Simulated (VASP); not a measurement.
# HfPb2 (P-3m1) in VASP: reference runs

How does HfPb2 come out in PBE? The cell is run as given and disturbed, and energy against volume gives the equilibrium volume and stiffness.

All numbers are computed with VASP 6.6.1; they aren't measurements. Logs are shortened: lines on timing, memory, paths and dates and some standing lists are left out, and cuts for length are marked.

### Step 1. The structure

Symmetry: P-3m1, No. 164, trigonal system. Conventional cell: a = 3.409 Å, b = 3.409 Å, c = 7.982 Å, α = 90.00°, β = 90.00°, γ = 120.00°. Around Hf (site symmetry -3m) lie 6 Pb at 3.20 Å and 6 Hf at 3.41 Å. Around Pb (site symmetry 3m) lie 3 Hf at 3.20 Å and 9 Pb at 3.41 to 3.53 Å.

The cell was built by a generator and needn't be a form met in nature.

### Step 2. Single point, PBE

INCAR reads:

```
SYSTEM = HfPb2
PREC = Accurate ; ENCUT = 520
EDIFF = 1E-7 ; ISMEAR = -1
SIGMA = 0.05 ; LREAL = .FALSE.
LASPH = .TRUE. ; NELM = 100
ALGO = Normal ; ISIF = 2
LWAVE = .FALSE. ; LCHARG = .FALSE.
GGA = PE ; NBANDS = 26
```

KPOINTS reads:

```
regular mesh
0
G
  9 9 4
  0 0 0
```

POSCAR reads:

```
HfPb2
1.0
    3.4086500000      0.0000000000      0.0000000000
   -1.7043300000      2.9519800000      0.0000000000
    0.0000000000      0.0000000000      7.9817600000
Hf Pb
1 2
Direct
    0.0000000000      0.0000000000      0.0000000000
    0.3333300000      0.6666700000      0.3164000000
    0.6666700000      0.3333300000      0.6836000000
```

Potentials or basis: VASP PAW PBE potentials, release 64 (Hf_pv, Pb_d).

Started as:

```
$ cat potpaw_PBE.64/Hf_pv/POTCAR potpaw_PBE.64/Pb_d/POTCAR > POTCAR
$ mpirun -np 1 vasp_std > vasp.out
```

OUTCAR:

```text
SYSTEM = HfPb2
   PREC = Accurate
   ENCUT = 520
   EDIFF = 1E-7
   ISMEAR = -1
   LREAL = .FALSE.
   LASPH = .TRUE.
   NELM = 100
   ISIF = 2
   GGA = PE

 ion  position               nearest neighbor table
   1  0.000  0.000  0.000-   2 3.20   3 3.20   3 3.20   2 3.20   3 3.20   2 3.20
   2  0.333  0.667  0.316-   1 3.20   1 3.20   1 3.20   3 3.53   3 3.53   3 3.53
   3  0.667  0.333  0.684-   1 3.20   1 3.20   1 3.20   2 3.53   2 3.53   2 3.53

  LATTYP: Found a hexagonal cell.
 ALAT       =     3.4086500000
 C/A-ratio  =     2.3416191161

  Lattice vectors:

 A1 = (   3.4086500000,   0.0000000000,   0.0000000000)
 A2 = (  -1.7043300000,   2.9519800000,   0.0000000000)
 A3 = (   0.0000000000,   0.0000000000,   7.9817600000)

Analysis of symmetry for initial positions (statically):
=====================================================================
 Subroutine PRICEL returns:
 Original cell was already a primitive cell.

 Routine SETGRP: Setting up the symmetry group for a
 hexagonal supercell.

 Subroutine GETGRP returns: Found  4 space group operations
 (whereof  4 operations were pure point group operations)
 out of a pool of 24 trial point group operations.

The static configuration has the point symmetry C_2h.

Analysis of symmetry for dynamics (positions and initial velocities):
=====================================================================
 Subroutine PRICEL returns:
 Original cell was already a primitive cell.

 Routine SETGRP: Setting up the symmetry group for a
 hexagonal supercell.

 Subroutine GETGRP returns: Found  4 space group operations
 (whereof  4 operations were pure point group operations)
 out of a pool of 24 trial point group operations.

The dynamic configuration has the point symmetry C_2h.

 Subroutine INISYM returns: Found  4 space group operations
 (whereof  4 operations are pure point group operations),
 and found     1 'primitive' translations

----------------------------------------------------------------------------------------

                                     Primitive cell

  volume of cell :      80.3146

  direct lattice vectors                    reciprocal lattice vectors
     3.408650000  0.000000000  0.000000000     0.293371276  0.169378338  0.000000000
[... 84 lines left out ...]
   LSORBIT =      F    spin-orbit coupling
   LASPH  =      T    aspherical Exc in radial PAW
   ENCUT  =  520.0 eV  38.22 Ry    6.18 a.u.   6.34  6.34 14.84*2*pi/ulx,y,z
   NELM   =    100;   NELMIN=  2; NELMDL= -5     # of ELM steps
   EDIFF  = 0.1E-06   stopping-criterion for ELM
   LREAL  =      F    real-space projection
   EDIFFG = 0.1E-05   stopping-criterion for IOM
   NSW    =      0    number of steps for IOM
   IBRION =     -1    ionic relax: 0-MD 1-quasi-New 2-CG
   NFREE  =      0    steps in history (QN), initial steepest desc. (CG)
   ISIF   =      2    stress and relaxation
   ISYM   =      2    0-nonsym 1-usesym 2-fastsym
   POTIM  = 0.5000    time-step for ionic-motion
   TEBEG  =    0.0;   TEEND  =   0.0 temperature during run
   PSTRESS=    0.0 pullay stress
   NELECT =      38.0000    total number of electrons
   NUPDOWN=      -1.0000    fix difference up-down
   EMIN   =  10.00;   EMAX   =-10.00  energy-range for DOS
   EFERMI =   0.00;   METHOD = LEGACY
   ISMEAR =    -1;   SIGMA  =   0.05  broadening in eV -4-tet -1-fermi 0-gaus
   EFERMI_NEDOS =   21; number of points for ismear=-14 and -15
   IALGO  =     38    algorithm
   IMIX   =      4    mixing-type and parameters
     AMIX     =   0.40;   BMIX     =  1.00
     AMIX_MAG =   1.60;   BMIX_MAG =  1.00
  volume/ion in A,a.u.               =      26.77       180.66
  Fermi-wavevector in a.u.,A,eV,Ry     =   1.275669  2.410664 22.141174  1.627330
  Thomas-Fermi vector in A             =   2.408368
   LORBIT       =      0    0 simple, 1 ext, 2 COOP (PROOUT), +10 PAW based schemes
   GGA     = PE    functional components
   LHFCALC =     F    Hartree Fock is set to
   AEXX    =    0.0000 exact exchange contribution
   IVDW    =     0    specifies the selected vdW correction
   LEPSILON=     F    determine dielectric tensor
   LRPA    =     F    only Hartree local field effects (RPA)
 non-spin polarized calculation
  energy-cutoff  :      520.00
  volume of cell :       80.31
 maximum number of plane-waves:      2201
 NGX is ok and might be reduce to    28
   NGX = 13   NGY = 13   NGZ = 29

 number of electron      38.0000008 magnetization

 Free energy of the ion-electron system (eV)
  ---------------------------------------------------
  ext. energy  EPLUGINS =         0.00000000
  ---------------------------------------------------
  free energy    TOTEN  =       -16.65418970 eV

  energy without entropy =      -16.63557777  energy(sigma->0) =      -16.64488374

 E-fermi :   6.9013     XC(G=0): -10.6817

 val. band max:        6.8784435228   @ k =   0.2222  -0.2222   0.2500
 cond. band min:       6.9074016447   @ k =  -0.4444   0.3333   0.0000
 fundamental gap:      0.0289581218
 Fermi energy:         6.9013048137

 k-point     1 :       0.0000    0.0000    0.0000
  band No.  band energies     occupation
      1     -24.4124      2.00000
      2     -24.0524      2.00000
      3     -24.0524      2.00000
      4      -9.9675      2.00000
      5      -9.9675      2.00000
      6      -9.9663      2.00000
[... 685 lines left out ...]
     25      10.8077      0.00000
     26      12.0872      0.00000

 [... further k-points ...]

------------------------ aborting loop because EDIFF is reached ----------------------------------------

  FORCE on cell =-STRESS in cart. coord.  units (eV):
  Direction    XX          YY          ZZ          XY          YZ          ZX
  --------------------------------------------------------------------------------------
  -------------------------------------------------------------------------------------
  Total       -0.0960729     -0.0960624     -0.2289628      0.0000093     -0.0000085      0.0000147
  in kB       -1.9165356     -1.9163276     -4.5675253      0.0001862     -0.0001700      0.0002938
  external PRESSURE =      -2.8001295 kB  Pullay stress =       0.0000000 kB

 VOLUME and BASIS-vectors are now :
 -----------------------------------------------------------------------------
  energy-cutoff  :      520.00
  volume of cell :       80.31
      direct lattice vectors                 reciprocal lattice vectors
     3.408650000  0.000000000  0.000000000     0.293371276  0.169378338  0.000000000
    -1.704330000  2.951980000  0.000000000     0.000000000  0.338755683  0.000000000
     0.000000000  0.000000000  7.981760000     0.000000000  0.000000000  0.125285651

 POSITION                                       TOTAL-FORCE (eV/Angst)
 -----------------------------------------------------------------------------------
      0.00000      0.00000      0.00000         0.000000      0.000000     -0.000000
     -0.00002      1.96800      2.52543         0.000016     -0.000009     -0.026971
      1.70434      0.98398      5.45633        -0.000016      0.000009      0.026971
 -----------------------------------------------------------------------------------
    total drift:                                0.000000     -0.000000      0.000000

  FREE ENERGIE OF THE ION-ELECTRON SYSTEM (eV)
  ---------------------------------------------------
  free  energy   TOTEN  =       -16.6541897018 eV

  energy  without entropy=      -16.6355777724  energy(sigma->0) =      -16.64488374
```

OSZICAR:

```text
N       E                     dE             d eps       ncg     rms          rms(c)
DAV:   1     0.378059349557E+03    0.37806E+03   -0.19186E+04  4940   0.168E+03
DAV:   2     0.120777733734E+02   -0.36598E+03   -0.35831E+03  4982   0.439E+02
DAV:   3    -0.161965195138E+02   -0.28274E+02   -0.27903E+02  6464   0.141E+02
DAV:   4    -0.171679017526E+02   -0.97138E+00   -0.96865E+00  6104   0.279E+01
DAV:   5    -0.172078095446E+02   -0.39908E-01   -0.39902E-01  7388   0.547E+00    0.355E+01
DAV:   6    -0.167768445948E+02    0.43096E+00   -0.72406E-01  5528   0.488E+00    0.216E+01
DAV:   7    -0.166806642880E+02    0.96180E-01   -0.98107E-01  5422   0.622E+00    0.152E+00
DAV:   8    -0.166586091431E+02    0.22055E-01   -0.19706E-01  6594   0.241E+00    0.121E+00
DAV:   9    -0.166542954007E+02    0.43137E-02   -0.28042E-02  5478   0.106E+00    0.299E-01
DAV:  10    -0.166542077723E+02    0.87628E-04   -0.18079E-03  6618   0.269E-01    0.573E-02
DAV:  11    -0.166541894587E+02    0.18314E-04   -0.16611E-04  6426   0.840E-02    0.508E-02
DAV:  12    -0.166541921303E+02   -0.26717E-05   -0.23968E-05  6274   0.300E-02    0.423E-02
DAV:  13    -0.166541897747E+02    0.23556E-05   -0.44530E-06  5586   0.131E-02    0.259E-03
DAV:  14    -0.166541897018E+02    0.72846E-07   -0.30745E-07  6066   0.375E-03
   1 F= -.16654190E+02 E0= -.16644884E+02  d E =-.186119E-01
```

stdout:

```text
POSCAR found type information on POSCAR HfPb
 POSCAR found :  2 types and       3 ions
 scaLAPACK will be used
 LDA part: xc-table for (Slater+PW92), standard interpolation
 POSCAR, INCAR and KPOINTS ok, starting setup
 FFT: planning ... GRIDC
 FFT: planning ... GRID_SOFT
 FFT: planning ... GRID
 WAVECAR not read
 entering main loop
```

Run time: 2.8 min. Hardware: 1 thread of Intel Xeon Platinum 8488C (Sapphire Rapids), shared host; peak memory 0.33 GiB.

Results:

```
Free energy            : -16.6542 eV
Pressure               : -0.3 GPa
Largest force          : 0.027 eV/Å
Band gap on the k mesh : none (metal or under the smearing width)
```

Forces in eV/Å, atoms in the order of the input:
```
Hf   0.000  0.000  0.000
Pb   0.000  0.000 -0.027
Pb   0.000  0.000  0.027
```

Stress tensor (GPa, compression positive):
```
-0.19  0.00  0.00
 0.00 -0.19  0.00
 0.00  0.00 -0.46
```

The run has no spin-orbit coupling, so splittings on Hf, Pb are missing.

(Part 1 of 3 ends here.)
